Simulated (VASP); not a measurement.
OSZICAR of a VASP run on ZrO₂ (fluorite):

OSZICAR:
```
       N       E                     dE             d eps       ncg     rms          rms(c)
DAV:   1     0.207028647709E+03    0.20703E+03   -0.16152E+04   928   0.177E+03
DAV:   2    -0.255959490141E+02   -0.23262E+03   -0.22793E+03  1248   0.412E+02
DAV:   3    -0.347264541645E+02   -0.91305E+01   -0.91253E+01  1336   0.795E+01
DAV:   4    -0.349534535968E+02   -0.22700E+00   -0.22695E+00  1344   0.906E+00
DAV:   5    -0.349564106314E+02   -0.29570E-02   -0.29570E-02  1224   0.810E-01    0.240E+01
DAV:   6    -0.286584356111E+02    0.62980E+01   -0.36688E+01  1032   0.469E+01    0.954E+00
DAV:   7    -0.286026590951E+02    0.55777E-01   -0.14549E+00  1288   0.994E+00    0.596E+00
DAV:   8    -0.285729666245E+02    0.29692E-01   -0.17390E-01  1224   0.438E+00    0.464E-01
DAV:   9    -0.285740404763E+02   -0.10739E-02   -0.14891E-02  1264   0.887E-01    0.326E-01
DAV:  10    -0.285752337520E+02   -0.11933E-02   -0.50919E-03  1096   0.722E-01    0.144E-01
DAV:  11    -0.285752565911E+02   -0.22839E-04   -0.17398E-03  1216   0.346E-01    0.137E-01
DAV:  12    -0.285751960651E+02    0.60526E-04   -0.33735E-04  1024   0.146E-01    0.569E-03
DAV:  13    -0.285751977409E+02   -0.16758E-05   -0.14050E-05  1192   0.277E-02    0.328E-03
DAV:  14    -0.285751980995E+02   -0.35859E-06   -0.25439E-06  1016   0.110E-02
   1 F= -.28575198E+02 E0= -.28575198E+02  d E =-.285752E+02
       N       E                     dE             d eps       ncg     rms          rms(c)
DAV:   1    -0.285769670118E+02   -0.17693E-02   -0.60491E-02  1056   0.261E+00    0.478E-01
DAV:   2    -0.285754044788E+02    0.15625E-02   -0.54146E-03  1112   0.654E-01    0.182E-01
DAV:   3    -0.285750812511E+02    0.32323E-03   -0.12787E-03  1432   0.303E-01    0.382E-02
DAV:   4    -0.285750909106E+02   -0.96595E-05   -0.13075E-04  1424   0.853E-02    0.368E-02
DAV:   5    -0.285751104743E+02   -0.19564E-04   -0.14472E-05  1472   0.223E-02    0.184E-02
DAV:   6    -0.285751236808E+02   -0.13206E-04   -0.14355E-05  1464   0.232E-02    0.227E-03
DAV:   7    -0.285751238481E+02   -0.16728E-06   -0.35284E-07   520   0.509E-03
   2 F= -.28575124E+02 E0= -.28575124E+02  d E =0.742514E-04
       N       E                     dE             d eps       ncg     rms          rms(c)
DAV:   1    -0.285759589746E+02   -0.83529E-03   -0.23591E-02  1072   0.163E+00    0.297E-01
DAV:   2    -0.285753617286E+02    0.59725E-03   -0.21068E-03  1120   0.408E-01    0.114E-01
DAV:   3    -0.285752387695E+02    0.12296E-03   -0.49380E-04  1448   0.188E-01    0.238E-02
DAV:   4    -0.285752395329E+02   -0.76341E-06   -0.49602E-05  1432   0.534E-02    0.227E-02
DAV:   5    -0.285752433359E+02   -0.38030E-05   -0.56030E-06  1264   0.138E-02    0.114E-02
DAV:   6    -0.285752437817E+02   -0.44578E-06   -0.60469E-06  1424   0.150E-02
   3 F= -.28575244E+02 E0= -.28575244E+02  d E =-.456822E-04
```

**Question.** Which electronic solver shows in the log?

**Answer.** It is blocked Davidson (ALGO = Normal, or the opening steps of other solvers). The INCAR had ALGO = Normal.

**Question.** Can the final energy be trusted as converged?

**Answer.** The calculation finished and met its thresholds. It stopped with EDIFF = 1E-6, NELM = 100, NSW = 40 and EDIFFG = -0.02 after 3 ionic steps (PBE GGA, plane waves, VASP's PBE PAW potentials (set 64)).

The compound is ZrO2 in the fluorite structure, the high-temperature cubic form, which is unstable at 0 K; the monoclinic form is the stable one. This run relaxes it. Symmetry was kept, so distortions that lower it aren't found.
